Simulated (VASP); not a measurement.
These are PBE GGA with D3 dispersion (zero damping), VASP's PBE PAW potentials (set 64) (plane waves; VASP) values and carry that method's errors.

Input for VASP

KPOINTS:
```
Automatic mesh
0
Gamma
10 10 5
0 0 0
```

### POSCAR
```
TiSe2
1
    1.7463666562    -3.0247958463     0.0000000000
    1.7463666562     3.0247958463     0.0000000000
    0.0000000000     0.0000000000     5.9699304153
Ti Se
1 2
Direct
  0.0000000000   0.0000000000   0.0000000000
  0.3333330000   0.6666670000   0.2559588712
  0.6666670000   0.3333330000   0.7440411288
```

INCAR:
```
ALGO  =  Normal
EDIFF  =  1E-7
EDIFFG  =  -0.01
ENCUT  =  520
GGA  =  PE
IBRION  =  2
ISIF  =  4
ISMEAR  =  1
IVDW  =  11
LASPH  =  .TRUE.
LCHARG  =  .FALSE.
LMAXMIX  =  4
LREAL  =  .FALSE.
LWAVE  =  .FALSE.
NELM  =  100
NSW  =  30
PREC  =  Accurate
SIGMA  =  0.1
SYSTEM  =  TiSe2
```

POTCAR, in this order: Ti_sv Se (PBE.64 set). Program: vasp_std.

**Question.** What does the run give for the energy per atom (σ→0), dispersion energy, band gap (on the k-mesh)?

**Answer.** 
```json
{
  "energy per atom (σ→0)": "-6.311 eV/atom",
  "dispersion_energy": "-0.777 eV",
  "band gap (on the k-mesh)": "none (metal, semimetal or under 0.01 eV)"
}
```

File OSZICAR:
```
...
DAV:   2    -0.181580250387E+02    0.16068E-02   -0.51617E-02  2024   0.166E+00    0.405E-01
DAV:   3    -0.181559759257E+02    0.20491E-02   -0.23143E-02  2488   0.108E+00    0.184E-01
DAV:   4    -0.181552525158E+02    0.72341E-03   -0.33241E-03  2312   0.404E-01    0.394E-02
DAV:   5    -0.181552433707E+02    0.91451E-05   -0.17313E-04  2000   0.110E-01    0.145E-02
DAV:   6    -0.181552431967E+02    0.17404E-06   -0.11575E-05  2480   0.281E-02    0.543E-03
DAV:   7    -0.181552431533E+02    0.43433E-07   -0.16540E-06  2272   0.110E-02    0.170E-03
DAV:   8    -0.181552431925E+02   -0.39218E-07   -0.22821E-07  1648   0.411E-03
   5 F= -.18932397E+02 E0= -.18932562E+02  d E =-.230592E-02
```

The compound is TiSe2 in the 1T layered structure. This cell is one point of a volume scan, at 0.97 of the reference volume. Symmetry was kept, so distortions that lower it aren't found.
